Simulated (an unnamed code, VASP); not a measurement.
# GaAs (GaAs(110)) in two plane-wave programs

One calculation is typed for both programs; each brings its own data sets and cutoff. How far apart do they land? The structure shown is the end of the VASP relaxation below.

Calculated with the unnamed code; plane waves, with VASP 6.6.1 beside it; single point at PBE and band structure at PBE.

### 1. Set-up

The cell holds 18 atoms: 9 Ga and 9 As. Cell: a = 4.033 Å, b = 5.703 Å, c = 32.393 Å, α = 90.0°, β = 90.0°, γ = 90.0°. It derives from GaAs. As first built, before any earlier steps moved the atoms: 9 layers, strained by -1 % in the plane. Vacuum lies along c.

### 2. VASP: relaxation, PBE

This run makes the geometry at which the two programs are then compared.

Lines of VASP's logs that name or quote its potential files are left out.

Contents of INCAR:

```
SYSTEM = GaAs
PREC = Normal
ENCUT = 320
EDIFF = 1E-05
NELM = 120
ISMEAR = 0
SIGMA = 0.03
LREAL = Auto
ALGO = Fast
GGA = PE
NBANDS = 54
LORBIT = 11
LWAVE = .FALSE.
LCHARG = .FALSE.
KPAR = 2
NCORE = 2
IBRION = 2
NSW = 60
ISIF = 2
EDIFFG = -0.03
POTIM = 0.4
MAXMIX = 40
IDIPOL = 3
LDIPOL = .TRUE.
DIPOL = 0.5 0.5 0.5
```

Contents of POSCAR:

```
GaAs
1.0
    4.0327186493      0.0000000000      0.0000000000
    0.0000000000      5.7031254071      0.0000000000
    0.0000000000      0.0000000000     32.3926095776
Ga As
9 9
Direct
    0.0000000000      0.0000000000      0.2469699100
    0.5000000000      0.5000000000      0.3102274400
    0.0000000000      0.0000000000      0.3734849600
    0.5000000000      0.5000000000      0.4367424800
    0.0000000000      0.0000000000      0.5000000000
    0.5000000000      0.5000000000      0.5632575200
    0.0000000000      0.0000000000      0.6265150400
    0.5000000000      0.5000000000      0.6897725600
    0.0000000000      0.0000000000      0.7530300900
    0.0000000000      0.7500000000      0.3102274400
    0.5000000000      0.2500000000      0.2469699100
    0.0000000000      0.7500000000      0.4367424800
    0.5000000000      0.2500000000      0.3734849600
    0.0000000000      0.7500000000      0.5632575200
    0.5000000000      0.2500000000      0.5000000000
    0.0000000000      0.7500000000      0.6897725600
    0.5000000000      0.2500000000      0.6265150400
    0.5000000000      0.2500000000      0.7530300900
```

Contents of KPOINTS:

```
Automatic mesh
0
Gamma
6 4 1
0 0 0
```

Potentials, in the order of the species: Ga and As (PBE family, release 64).

The run is started by

```sh
mpirun -np 4 vasp_std
```

Numbers of over 12 decimals in the logs are rounded to 6 here.

The program printed:

```text
[banner, memory and clock lines left out]
running    4 mpi-ranks, on    1 nodes
 distrk:  each k-point on    2 cores,    2 groups
 distr:  one band on    2 cores,    1 groups

 POSCAR found type information on POSCAR GaAs
 POSCAR found :  2 types and      18 ions
 LDA part: xc-table for (Slater+PW92), standard interpolation
 POSCAR, INCAR and KPOINTS ok, starting setup
 FFT: planning ... GRIDC
 FFT: planning ... GRID_SOFT
 FFT: planning ... GRID
 WAVECAR not read
 entering main loop
       N       E                     dE             d eps       ncg     rms          rms(c)
DAV:   1     0.301004561583E+03    0.30100E+03   -0.18459E+04  1304   0.687E+02
DAV:   2    -0.370179492826E+02   -0.33802E+03   -0.32492E+03  1722   0.149E+02
DAV:   3    -0.722914662899E+02   -0.35274E+02   -0.34799E+02  1600   0.501E+01
DAV:   4    -0.736292937395E+02   -0.13378E+01   -0.13334E+01  1696   0.110E+01
DAV:   5    -0.736729593069E+02   -0.43666E-01   -0.43637E-01  1676   0.188E+00    0.110E+01
RMM:   6    -0.718057666182E+02    0.18672E+01   -0.21026E+00  1296   0.315E+00    0.629E+00
RMM:   7    -0.715331854003E+02    0.27258E+00   -0.26890E+00  1296   0.352E+00    0.155E+00
RMM:   8    -0.714872489428E+02    0.45936E-01   -0.39354E-01  1296   0.168E+00    0.455E-01
RMM:   9    -0.714726265838E+02    0.14622E-01   -0.27544E-02  1320   0.539E-01    0.189E-01
RMM:  10    -0.714733752485E+02   -0.74866E-03   -0.12886E-02  1360   0.273E-01    0.103E-01
RMM:  11    -0.714741085397E+02   -0.73329E-03   -0.22379E-03  1354   0.130E-01    0.525E-02
RMM:  12    -0.714746113355E+02   -0.50280E-03   -0.10260E-03  1296   0.887E-02    0.437E-02
RMM:  13    -0.714747186038E+02   -0.10727E-03   -0.45963E-04  1309   0.508E-02    0.146E-02
RMM:  14    -0.714749976951E+02   -0.27909E-03   -0.20319E-04  1241   0.313E-02    0.120E-02
RMM:  15    -0.714751024057E+02   -0.10471E-03   -0.49667E-05  1020   0.167E-02    0.700E-03
RMM:  16    -0.714751510189E+02   -0.48613E-04   -0.32908E-05   955   0.117E-02    0.270E-03
RMM:  17    -0.714751910529E+02   -0.40034E-04   -0.12042E-05   901   0.725E-03    0.252E-03
RMM:  18    -0.714752085063E+02   -0.17453E-04   -0.38694E-06   667   0.358E-03    0.144E-03
RMM:  19    -0.714752436489E+02   -0.35143E-04   -0.20708E-06   614   0.318E-03    0.108E-03
RMM:  20    -0.714752546692E+02   -0.11020E-04   -0.43764E-07   464   0.230E-03    0.518E-04
RMM:  21    -0.714752646598E+02   -0.99906E-05   -0.52304E-07   479   0.234E-03
   1 F= -.71475265E+02 E0= -.71475252E+02  d E =-.714753E+02
[... from here on, the cycles between the ionic steps are left out ...]
   2 F= -.71813745E+02 E0= -.71813745E+02  d E =-.338480E+00
   3 F= -.72290977E+02 E0= -.72290977E+02  d E =-.815712E+00
   9 F= -.72840125E+02 E0= -.72840125E+02  d E =-.271834E-01
  10 F= -.72852493E+02 E0= -.72852493E+02  d E =-.123672E-01
  11 F= -.72853238E+02 E0= -.72853238E+02  d E =-.131125E-01
  12 F= -.72857819E+02 E0= -.72857819E+02  d E =-.458080E-02
  13 F= -.72857850E+02 E0= -.72857850E+02  d E =-.461156E-02
  14 F= -.72859782E+02 E0= -.72859782E+02  d E =-.193284E-02
  15 F= -.72859871E+02 E0= -.72859871E+02  d E =-.202101E-02
  16 F= -.72861393E+02 E0= -.72861393E+02  d E =-.152238E-02
  17 F= -.72862099E+02 E0= -.72862099E+02  d E =-.222802E-02
  18 F= -.72861820E+02 E0= -.72861820E+02  d E =-.194992E-02
  19 F= -.72862254E+02 E0= -.72862254E+02  d E =-.238375E-02
 curvature:  -1.55 expect dE=-0.110E-02 dE for cont linesearch -0.590E-05
 trial: gam= 0.85308 g(F)=  0.711E-03 g(S)=  0.000E+00 ort = 0.888E-04 (trialstep = 0.249E+01)
 search vector abs. value=  0.237E-02
 bond charge predicted
       N       E                     dE             d eps       ncg     rms          rms(c)
DAV:   1    -0.728626943835E+02   -0.44426E-03   -0.14195E-01  1296   0.113E+00    0.104E-01
RMM:   2    -0.728631532171E+02   -0.45883E-03   -0.72472E-03  1296   0.252E-01    0.344E-02
RMM:   3    -0.728633311522E+02   -0.17794E-03   -0.11055E-03  1308   0.102E-01    0.395E-02
RMM:   4    -0.728634058715E+02   -0.74719E-04   -0.20675E-04  1341   0.427E-02    0.356E-02
RMM:   5    -0.728634147273E+02   -0.88557E-05   -0.60795E-05  1132   0.216E-02
  20 F= -.72863415E+02 E0= -.72863415E+02  d E =-.116045E-02
 trial-energy change:   -0.001160  1 .order   -0.001182   -0.001958   -0.000406
 step:   3.1416(harm=  3.1416)  dis= 0.00769  next Energy=   -72.863489 (dE=-0.124E-02)
 reached required accuracy - stopping structural energy minimisation
```

Hardware: 4 MPI ranks of AMD EPYC 7R43 (Zen 3), shared host.

OUTCAR, selected parts (step 2):

```text
ion  position               nearest neighbor table
   1  0.000  0.000  0.247-  11 2.47  11 2.47  10 2.50
   2  0.500  0.500  0.310-  10 2.47  10 2.47  13 2.50  11 2.50
   3  0.000  0.000  0.373-  13 2.47  13 2.47  10 2.50  12 2.50
   4  0.500  0.500  0.437-  12 2.47  12 2.47  15 2.50  13 2.50
   5  0.000  0.000  0.500-  15 2.47  15 2.47  12 2.50  14 2.50
   6  0.500  0.500  0.563-  14 2.47  14 2.47  17 2.50  15 2.50
   7  0.000  0.000  0.627-  17 2.47  17 2.47  14 2.50  16 2.50
   8  0.500  0.500  0.690-  16 2.47  16 2.47  17 2.50  18 2.50
   9  0.000  0.000  0.753-  18 2.47  18 2.47  16 2.50
  10  0.000  0.750  0.310-   2 2.47   2 2.47   3 2.50   1 2.50
  11  0.500  0.250  0.247-   1 2.47   1 2.47   2 2.50
  12  0.000  0.750  0.437-   4 2.47   4 2.47   5 2.50   3 2.50
  13  0.500  0.250  0.373-   3 2.47   3 2.47   4 2.50   2 2.50
  14  0.000  0.750  0.563-   6 2.47   6 2.47   7 2.50   5 2.50
  15  0.500  0.250  0.500-   5 2.47   5 2.47   6 2.50   4 2.50
  16  0.000  0.750  0.690-   8 2.47   8 2.47   7 2.50   9 2.50
  17  0.500  0.250  0.627-   7 2.47   7 2.47   8 2.50   6 2.50
  18  0.500  0.250  0.753-   9 2.47   9 2.47   8 2.50

  LATTYP: Found a simple orthorhombic cell.
 ALAT       =     4.0327186493
 B/A-ratio  =     1.4142135624
 C/A-ratio  =     8.0324496685

 Subroutine GETGRP returns: Found  4 space group operations
 (whereof  4 operations were pure point group operations)

The static configuration has the point symmetry C_2v.

 Found     12 irreducible k-points:

   k-points           NKPTS =     12   k-points in BZ     NKDIM =     12   number of bands    NBANDS=     54

   dimension x,y,z NGX =    18 NGY =   28 NGZ =  144
   dimension x,y,z NGXF=    36 NGYF=   56 NGZF=  288

   ENCUT  =  320.0 eV  23.52 Ry    4.85 a.u.   5.88  8.32 47.25*2*pi/ulx,y,z

   NELECT =      72.0000    total number of electrons

 k-points in reciprocal lattice and weights: Automatic mesh
   0.00000000  0.00000000  0.00000000       0.042
   0.16666667  0.00000000  0.00000000       0.083
   0.33333333  0.00000000  0.00000000       0.083
   0.50000000  0.00000000  0.00000000       0.042
   0.00000000  0.25000000  0.00000000       0.083
   0.16666667  0.25000000  0.00000000       0.167
   0.33333333  0.25000000  0.00000000       0.167
   0.50000000  0.25000000  0.00000000       0.083
   0.00000000  0.50000000  0.00000000       0.042
   0.16666667  0.50000000  0.00000000       0.083
   0.33333333  0.50000000  0.00000000       0.083
   0.50000000  0.50000000  0.00000000       0.042

 dipolmoment           0.000000      0.000000     -0.000000 electrons x Angstroem

 average (electrostatic) potential at core
       1 -18.2909       2 -18.0697       3 -18.0665       4 -18.0717       5 -18.0606
       6 -18.0717       7 -18.0665       8 -18.0697       9 -18.2909      10 -54.9354
      11 -54.6234      12 -54.8977      13 -54.8795      14 -54.8977      15 -54.8871
      16 -54.9354      17 -54.8795      18 -54.6234

 E-fermi :  -0.5201

 k-point     1 :       0.0000    0.0000    0.0000
  band No.  band energies     occupation
    ...
     32      -1.0948      2.00000
     33      -1.0105      2.00000
     34      -0.9524      2.00000
     35      -0.7841      2.00000
     36      -0.6780      2.00000
     37       0.0049      0.00000
     38       0.7820      0.00000
     39       0.8759      0.00000
     40       0.9558      0.00000
     41       1.0260      0.00000
    ...

 k-point     2 :       0.1667    0.0000    0.0000
  band No.  band energies     occupation
    ...
     32      -1.8950      2.00000
     33      -1.6532      2.00000
     34      -1.5836      2.00000
     35      -1.3154      2.00000
     36      -1.1528      2.00000
     37       0.9223      0.00000
     38       1.1528      0.00000
     39       1.2855      0.00000
     40       1.8085      0.00000
     41       1.8636      0.00000
    ...

 k-point     3 :       0.3333    0.0000    0.0000
  band No.  band energies     occupation
    ...
     32      -2.4559      2.00000
     33      -2.2809      2.00000
     34      -2.0533      2.00000
     35      -1.7832      2.00000
     36      -1.4534      2.00000
     37       0.5813      0.00000
     38       0.7238      0.00000
     39       1.1494      0.00000
     40       1.3936      0.00000
     41       1.5096      0.00000
    ...

  Total        1.8433807      1.3694490     -0.4933504      0.0000000      0.0000000      0.0000000
  in kB        3.9643213      2.9450973     -1.0609850      0.0000000      0.0000000      0.0000000
  external PRESSURE =       1.9494779 kB  Pullay stress =       0.0000000 kB

  energy-cutoff  :      320.00
  volume of cell :      745.00
      direct lattice vectors                 reciprocal lattice vectors
     4.032718649  0.000000000  0.000000000     0.247971675  0.000000000  0.000000000
     0.000000000  5.703125407  0.000000000     0.000000000  0.175342453  0.000000000
     0.000000000  0.000000000 32.392609578     0.000000000  0.000000000  0.030871239

 POSITION                                       TOTAL-FORCE (eV/Angst)
 -----------------------------------------------------------------------------------
      0.00000      0.33328      8.44383        -0.000000      0.002788      0.001746
      2.01636      2.74529      9.92919        -0.000000      0.014354      0.015964
      4.03272      5.64176     12.12162        -0.000000     -0.007152     -0.006063
      2.01636      2.78597     14.12304         0.000000     -0.011241      0.015907
      0.00000      5.65072     16.19630        -0.000000     -0.004605      0.000000
      2.01636      2.78597     18.26957         0.000000     -0.011241     -0.015907
      0.00000      5.64176     20.27099        -0.000000     -0.007152      0.006063
      2.01636      2.74529     22.46342         0.000000      0.014354     -0.015964
      0.00000      0.33328     23.94878        -0.000000      0.002788     -0.001746
      4.03272      4.19667     10.07234        -0.000000      0.009169     -0.016193
      2.01636      1.54182      7.72431        -0.000000     -0.006238      0.024806
      4.03272      4.22549     14.15730        -0.000000     -0.000717     -0.006089
      2.01636      1.38794     12.05430        -0.000000     -0.003720      0.005745
      0.00000      4.22549     18.23531        -0.000000     -0.000717      0.006089
      2.01636      1.38673     16.19630        -0.000000      0.010117      0.000000
      4.03272      4.19667     22.32027        -0.000000      0.009169      0.016193
      2.01636      1.38794     20.33831        -0.000000     -0.003720     -0.005745
      2.01636      1.54182     24.66830        -0.000000     -0.006238     -0.024806
 -----------------------------------------------------------------------------------
    total drift:                                0.000000     -0.017212     -0.000002

  FREE ENERGIE OF THE ION-ELECTRON SYSTEM (eV)
  ---------------------------------------------------
  free  energy   TOTEN  =       -72.8634147273 eV

  energy  without entropy=      -72.8634147273  energy(sigma->0) =      -72.86341473

 reached required accuracy - stopping structural energy minimisation

 vacuum level on the upper side and lower side of the slab         3.916         3.916

 total charge
# of ion       s       p       d       tot
------------------------------------------
    1        1.153   0.978   0.098   2.228
    2        1.082   1.112   0.124   2.318
    3        1.086   1.133   0.125   2.344
    4        1.085   1.131   0.125   2.341
    5        1.085   1.142   0.127   2.354
    6        1.085   1.131   0.125   2.341
    7        1.086   1.133   0.125   2.344
    8        1.082   1.112   0.124   2.318
    9        1.153   0.978   0.098   2.228
   10        1.218   1.564   0.026   2.809
   11        1.265   1.466   0.023   2.754
   12        1.215   1.572   0.026   2.813
   13        1.217   1.561   0.025   2.803
   14        1.215   1.572   0.026   2.813
   15        1.216   1.567   0.025   2.808
   16        1.218   1.564   0.026   2.809
   17        1.217   1.561   0.025   2.803
   18        1.265   1.466   0.023   2.754
--------------------------------------------------
tot         20.946  23.742   1.296  45.983

[... 3 further parts left out ...]
```

CONTCAR:

```
GaAs
   1.00000000000000
     4.0327186492999996    0.0000000000000000    0.0000000000000000
     0.0000000000000000    5.7031254070999999    0.0000000000000000
     0.0000000000000000    0.0000000000000000   32.3926095775999983
  Ga              As
     9     9
Direct
     0.0000000000000000    0.0584381682483659    0.2606714721325392
     0.5000000000000000    0.4813659318556400    0.3065264792319828
     1.0000000000000000    0.9892401582935109    0.3742094568155783
     0.5000000000000000    0.4884993199588838    0.4359957252768319
     0.0000000000000000    0.9908118625240917    0.5000000000000000
     0.5000000000000000    0.4884993199588838    0.5640042747231679
     0.0000000000000000    0.9892401582935109    0.6257905431844217
     0.5000000000000000    0.4813659318556400    0.6934735207680175
     0.0000000000000000    0.0584381682483659    0.7393285278674605
     1.0000000000000000    0.7358547326873740    0.3109454687729444
     0.5000000000000000    0.2703465890493282    0.2384589450999818
     1.0000000000000000    0.7409078164699546    0.4370533160076830
     0.5000000000000000    0.2433653710527807    0.3721310944535465
     0.0000000000000000    0.7409078164699546    0.5629466839923170
     0.5000000000000000    0.2431519622442324    0.5000000000000000
     1.0000000000000000    0.7358547326873740    0.6890545312270556
     0.5000000000000000    0.2433653710527807    0.6278689055464537
     0.5000000000000000    0.2703465890493282    0.7615410549000183
```

The data set Ga keeps the semicore shell frozen, which is cheaper and a little less accurate. The run keeps the 4 symmetry operations of its start, so it cannot find a distortion of lower symmetry.

(Continued in part 2 of 3.)

[Lines on the potential files, build, host, timing and source positions are cut from VASP's logs without a mark.]

[Logs are printed without paths, hosts, clocks, repeated set-up lines and the standing remarks that a program may print on its own settings, such as how far it seeks lower states.]

[Hosts, paths, dates, database ids (printed as entryN), source tags and the programs' standing remarks are cut or masked in the printed files.]
